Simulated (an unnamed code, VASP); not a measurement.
# AlBPHNF (F-AlN-H chair under honeycomb BP, AA) in two plane-wave programs, part 2 of 2

One calculation is typed for both programs; each brings its own data sets. How far apart do they land? Of the first pair: The structure shown is the start of the unnamed-code relaxation below; VASP solves that cell, so the two are compared at the walk's first step.

VASP 6.6.1 and the unnamed code.

So far: Set-up; the unnamed code: relaxation, PBE with D3(BJ); VASP: single point, PBE with D3(BJ), start cell, pair 1.

### 3. VASP: single point, PBE with D3(BJ), start cell, pair 1 (continued)

Level of this step: PBE with D3(BJ); plane waves and PAW (H, N, Al, F, P, B) (VASP).

Numbers of over 12 decimals in the logs are rounded to 6 here.

From OUTCAR (step 3):

```text
ion  position               nearest neighbor table
   1  0.667  0.333  0.246-   2 1.02
   2  0.667  0.333  0.274-   1 1.02   3 1.95   3 1.95   3 1.95
   3  0.333  0.667  0.291-   4 1.78   2 1.95   2 1.95   2 1.95
   4  0.333  0.667  0.340-   3 1.78
   5  0.667  0.333  0.421-   6 1.84   6 1.84   6 1.84
   6  0.333  0.667  0.421-   5 1.84   5 1.84   5 1.84

  LATTYP: Found a hexagonal cell.
 ALAT       =     3.1890000000
 C/A-ratio  =    11.4706804641

 Subroutine GETGRP returns: Found  6 space group operations
 (whereof  6 operations were pure point group operations)

The static configuration has the point symmetry C_3v.

 Found     19 irreducible k-points:

   k-points           NKPTS =     19   k-points in BZ     NKDIM =     19   number of bands    NBANDS=     18

   dimension x,y,z NGX =    24 NGY =   24 NGZ =  280
   dimension x,y,z NGXF=    48 NGYF=   48 NGZF=  560

   ENCUT  =  520.0 eV  38.22 Ry    6.18 a.u.   5.93  5.93 68.01*2*pi/ulx,y,z

   NELECT =      24.0000    total number of electrons

 k-points in reciprocal lattice and weights: Automatic mesh
   0.00000000  0.00000000  0.00000000       0.007
   0.08333333 -0.00000000  0.00000000       0.042
   0.16666667 -0.00000000  0.00000000       0.042
   0.25000000 -0.00000000  0.00000000       0.042
   0.33333333 -0.00000000  0.00000000       0.042
   0.41666667 -0.00000000  0.00000000       0.042
   0.50000000 -0.00000000  0.00000000       0.021
   0.08333333  0.08333333  0.00000000       0.042
   0.16666667  0.08333333  0.00000000       0.083
[...]
0.33333333  0.25000000  0.00000000       0.083
   0.33333333  0.33333333  0.00000000       0.014

 dipolmoment           0.000000      0.000000      0.163123 electrons x Angstroem

 average (electrostatic) potential at core
       1 -43.4481       2 -72.3836       3 -83.5903       4 -81.4278       5 -89.9538
       6 -33.9501

 E-fermi :  -1.9098

 k-point     1 :       0.0000    0.0000    0.0000
  band No.  band energies     occupation
    ...
      9      -5.6054      2.00000
     10      -5.5073      2.00000
     11      -3.1836      2.00000
     12      -3.1836      2.00000
     13      -2.1896      1.99260
     14      -0.4241      0.00000
     15       0.2912      0.00000
     16       0.7743      0.00000
     17       1.5460      0.00000
     18       1.6552      0.00000

 k-point     2 :       0.0833   -0.0000    0.0000
  band No.  band energies     occupation
    ...
      9      -5.6148      2.00000
     10      -5.3765      2.00000
     11      -3.7188      2.00000
     12      -3.3915      2.00000
     13      -1.9838      1.62901
     14      -0.2201      0.00000
     15       0.4526      0.00000
     16       0.9251      0.00000
     17       1.6672      0.00000
     18       1.7772      0.00000

 k-point     3 :       0.1667   -0.0000    0.0000
  band No.  band energies     occupation
    ...
      8      -5.9573      2.00000
      9      -5.6450      2.00000
     10      -5.0576      2.00000
     11      -4.9775      2.00000
     12      -3.8711      2.00000
     13      -1.5005      0.00056
     14       0.2891      0.00000
     15       0.9003      0.00000
     16       1.3286      0.00000
     17       1.8844      0.00000
    ...

 Edisp (eV)   -0.68042

  Total      -0.65377    -0.65377    -4.54911     0.00000     0.00000     0.00000
  in kB      -3.25126    -3.25126   -22.62319     0.00000     0.00000     0.00000
  external pressure =       -9.71 kB  Pullay stress =        0.00 kB

  energy-cutoff  :      520.00
  volume of cell :      322.17
      direct lattice vectors                 reciprocal lattice vectors
     3.189000000  0.000000000  0.000000000     0.313577924  0.181044300  0.000000000
    -1.594500000  2.761755000  0.000000000     0.000000000  0.362088599  0.000000000
     0.000000000  0.000000000 36.580000000     0.000000000  0.000000000  0.027337343

 POSITION                                       TOTAL-FORCE (eV/Angst)
 -----------------------------------------------------------------------------------
      1.59450      0.92058      9.00000        -0.000000      0.000000     -0.405703
      1.59450      0.92058     10.02000         0.000000      0.000000      0.861743
     -0.00000      1.84117     10.66000         0.000000     -0.000000      2.230129
     -0.00000      1.84117     12.44000         0.000000     -0.000000     -2.745976
      1.59450      0.92058     15.39000        -0.000000      0.000000      0.011643
     -0.00000      1.84117     15.39000        -0.000000      0.000000      0.048164
 -----------------------------------------------------------------------------------
    total drift:                               -0.000000      0.000000      0.000400

  FREE ENERGIE OF THE ION-ELECTRON SYSTEM (eV)
  ---------------------------------------------------
  free  energy   TOTEN  =       -36.2474293636 eV

  energy  without entropy=      -36.2398765523  energy(sigma->0) =      -36.24365296

 vacuum level on the upper side and lower side of the slab         3.554         0.202

 total charge
# of ion       s       p       d       tot
------------------------------------------
    1        0.635   0.086   0.000   0.721
    2        1.224   2.652   0.000   3.877
    3        0.350   0.387   0.000   0.737
    4        1.742   4.332   0.000   6.073
    5        0.995   1.627   0.000   2.623
    6        0.705   1.268   0.000   1.974
--------------------------------------------------
tot          5.651  10.353   0.000  16.005

[... 3 further parts left out ...]
```

### 4. Side by side

Known differences besides the potentials themselves: the unnamed code cuts the interaction across the vacuum, VASP repeats the sheet with a dipole correction (LDIPOL); the cutoff is 420 eV in the unnamed code and 520 eV in VASP. Total energies have different zeros and are not compared.

Forces (eV/Å; atoms numbered as in POSCAR):

```csv
atom,"unnamed code x, y, z","VASP x, y, z"
H1,"0.000, 0.000, -0.391","0.000, 0.000, -0.406"
N2,"0.000, 0.000, 0.845","0.000, 0.000, 0.862"
Al3,"0.000, 0.000, 2.304","0.000, 0.000, 2.230"
F4,"0.000, 0.000, -2.821","0.000, 0.000, -2.746"
P5,"0.000, 0.000, 0.013","0.000, 0.000, 0.012"
B6,"0.000, 0.000, 0.050","0.000, 0.000, 0.048"
```

The forces differ by 25 meV/Å r.m.s., which is 2.9 % of the r.m.s. force of 0.864 eV/Å (both taken over all components). Where the cell holds vacuum, a pressure given here is an average over it and none of the material.

### 5. The unnamed code: relaxation, PBE with D3(BJ)

This run makes the geometry at which the two programs are then compared.

The structure compared here is the end of the unnamed-code relaxation.

This is the run of step 2 again, met here at its other cell.

### 6. VASP: single point, PBE with D3(BJ), relaxed cell, pair 2

The same cell, functional, mesh and smearing now go to VASP, with its own data sets.

INCAR reads:

```
SYSTEM = AlBPHNF
PREC = Accurate
ENCUT = 520
EDIFF = 1E-06
NELM = 120
ISMEAR = -1
SIGMA = 0.05
LREAL = .FALSE.
ALGO = Normal
GGA = PE
IVDW = 12
NBANDS = 18
LORBIT = 11
LWAVE = .FALSE.
LCHARG = .FALSE.
ISIF = 2
LDIPOL = .TRUE.
IDIPOL = 3
DIPOL = 0.5 0.5 0.331
LVHAR = .TRUE.
LASPH = .TRUE.
GGA_COMPAT = .FALSE.
NELMDL = -8
KPAR = 2
```

POSCAR reads:

```
AlBPHNF
1.0
    3.1820085018      0.0000000000      0.0000000000
   -1.5910042509      2.7557001976      0.0000000000
    0.0000000000      0.0000000000     36.5800000036
H N Al F P B
1 1 1 1 1 1
Direct
    0.6666666667      0.3333333333      0.2458739424
    0.6666666667      0.3333333333      0.2740237762
    0.3333333333      0.6666666667      0.2910498075
    0.3333333333      0.6666666667      0.3360778429
    0.6666666667      0.3333333333      0.4228149367
    0.3333333333      0.6666666667      0.4230519851
```

KPOINTS reads:

```
Automatic mesh
0
Gamma
12 12 1
0 0 0
```

PAW data sets: H, N, Al, F, P and B (PBE family, release 64).

Command:

```
$ mpirun -np 2 vasp_std
```

Output:

```text
[... set-up lines as in an earlier step ...]
 entering main loop
       N       E                     dE             d eps       ncg     rms          rms(c)
DAV:   1     0.198315492986E+03    0.19832E+03   -0.87020E+03   732   0.957E+02
DAV:   2    -0.521770025065E+01   -0.20353E+03   -0.19295E+03   972   0.214E+02
DAV:   3    -0.393434627222E+02   -0.34126E+02   -0.34005E+02   770   0.102E+02
DAV:   4    -0.403117135818E+02   -0.96825E+00   -0.96592E+00   956   0.213E+01
[...]
DAV:  26    -0.357767657114E+02   -0.46704E-05   -0.30924E-07   708   0.170E-03    0.327E-04
DAV:  27    -0.357767687059E+02   -0.29945E-05   -0.31820E-07   674   0.146E-03    0.435E-04
DAV:  28    -0.357767690269E+02   -0.32102E-06   -0.31207E-08   652   0.110E-03
   1 F= -.36452718E+02 E0= -.36449185E+02  d E =-.706624E-02
```

OUTCAR, selected parts (step 6):

```text
 Edisp (eV)   -0.67595

  Total      -0.18369    -0.18369     0.21533    -0.00000     0.00000     0.00000
  in kB      -0.91752    -0.91752     1.07555    -0.00000     0.00000     0.00000
  external pressure =       -0.25 kB  Pullay stress =        0.00 kB

 POSITION                                       TOTAL-FORCE (eV/Angst)
 -----------------------------------------------------------------------------------
      1.59100      0.91857      8.99407        -0.000000     -0.000000     -0.019222
      1.59100      0.91857     10.02379        -0.000000     -0.000000      0.011193
     -0.00000      1.83713     10.64660         0.000000     -0.000000     -0.151554
     -0.00000      1.83713     12.29373        -0.000000      0.000000      0.161662
      1.59100      0.91857     15.46657         0.000000     -0.000000     -0.000970
     -0.00000      1.83713     15.47524        -0.000000     -0.000000     -0.001109
 -----------------------------------------------------------------------------------
    total drift:                                0.000000      0.000000      0.000345

  FREE ENERGIE OF THE ION-ELECTRON SYSTEM (eV)
  ---------------------------------------------------
  free  energy   TOTEN  =       -36.4527184363 eV

  energy  without entropy=      -36.4456521984  energy(sigma->0) =      -36.44918532

[... 1 part as in an earlier step ...]

[... 2 further parts left out ...]
[key lines of the parts left out:]
E-fermi :  -1.8507
```

### 7. Side by side

Forces (eV/Å; atoms numbered as in POSCAR):

```csv
atom,"unnamed code x, y, z","VASP x, y, z"
H1,"0.000, 0.000, 0.001","0.000, 0.000, -0.019"
N2,"0.000, 0.000, -0.001","0.000, 0.000, 0.011"
Al3,"0.000, 0.000, -0.001","0.000, 0.000, -0.152"
F4,"0.000, 0.000, 0.001","0.000, 0.000, 0.162"
P5,"0.000, 0.000, 0.000","0.000, 0.000, -0.001"
B6,"0.000, 0.000, 0.000","0.000, 0.000, -0.001"
```

The forces differ by 52 meV/Å r.m.s., where the r.m.s. force is 0.000 eV/Å in the unnamed code and 0.052 eV/Å in VASP: the atoms lie near their places of rest in the unnamed code, so a percentage would say little (all taken over all components). Where the cell holds vacuum, a pressure given here is an average over it and none of the material.

### 8. Results

```json
{
  "r.m.s. force difference (single point, PBE with D3(BJ), start cell, pair 1)": "2.9 % of the r.m.s. force",
  "r.m.s. force difference (single point, PBE with D3(BJ), relaxed cell, pair 2)": "52 meV/Å"
}
```

What this shows: The r.m.s. force difference is 52 meV/Å (single point, PBE with D3(BJ), relaxed cell, pair 2), beyond the 12 meV/Å picked in this series as the mark of a large difference. What causes the difference of the single point, PBE with D3(BJ), relaxed cell, pair 2 pair stays open here. Such differences can come from data sets, numerical settings and the points named under the comparisons, not from the functional's error against experiment.

[Lines on the potential files, build, host, timing and source positions are cut from VASP's logs without a mark.]

[Logs are printed without paths, hosts, clocks, repeated set-up lines and the standing remarks that a program may print on its own settings, such as how far it seeks lower states.]

[Hosts, paths, dates, database ids (printed as entryN), source tags and the programs' standing remarks are cut or masked in the printed files.]

[VASP runs that did not converge can be left out without a line of their own.]
